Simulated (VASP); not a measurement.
Consider the following.

```
CELL_PARAMETERS angstrom
      1.56509    -2.71082     0.00000
      1.56509     2.71082     0.00000
      0.00000     0.00000     5.01173
ATOMIC_POSITIONS crystal
  Al 0.66667 0.33333 0.50005
  Al 0.33333 0.66667 0.00005
  N  0.66667 0.33333 0.88195
  N  0.33333 0.66667 0.38195
```

All values below come from PBE GGA, VASP's PBE PAW potentials (set 64) (plane waves; VASP). Run with 600 eV cut-off, 12×12×6 Γ-centred mesh, Gaussian smearing of 0.050 eV, potentials Al N.

Each row applies one change to this cell, which was relaxed at other settings and keeps the small stress of the first row; at a fixed cut-off the stress holds a Pulay part, so it need not integrate to ΔE exactly. Stress is in GPa, positive when the cell is compressed; gaps are those on the k-mesh, and 0.00 means metallic.

```csv
change,ΔE (meV/atom),σxx,σyy,σzz,"largest shear component, with its sign (GPa)",gap (eV)
none,0.0,-0.25,-0.25,0.04,0.00,4.05
shear strain γ_xy = +0.5 % with the ions relaxed,0.1,-0.29,-0.28,0.09,-0.63,4.05
shear strain γ_xy = -0.5 % with the ions relaxed,0.1,-0.29,-0.28,0.09,0.63,4.05
shear strain γ_xy = +1.0 % with the ions relaxed,0.4,-0.32,-0.25,0.09,-1.25,4.05
shear strain γ_xy = -1.0 % with the ions relaxed,0.4,-0.32,-0.25,0.09,1.25,4.05
shear strain γ_xy = +1.5 % with the ions relaxed,0.9,-0.31,-0.24,0.07,-1.85,4.05
shear strain γ_xy = -1.5 % with the ions relaxed,0.9,-0.31,-0.24,0.07,1.85,4.05
shear strain γ_xy = +2.0 % with the ions relaxed,1.6,-0.33,-0.20,0.05,-2.47,4.04
shear strain γ_xy = -2.0 % with the ions relaxed,1.6,-0.33,-0.20,0.05,2.47,4.04
shear strain γ_xy = +2.5 % with the ions relaxed,2.6,-0.39,-0.14,0.05,-3.10,4.04
shear strain γ_xy = -2.5 % with the ions relaxed,2.6,-0.39,-0.14,0.05,3.10,4.04
shear strain γ_xy = +3.0 % with the ions relaxed,3.7,-0.42,-0.10,0.04,-3.70,4.04
shear strain γ_xy = -3.0 % with the ions relaxed,3.7,-0.42,-0.10,0.04,3.70,4.04
```

Failed runs are left out, and for metals the shear rows, which the mesh's noise covers.

The compound is AlN in the wurtzite structure.
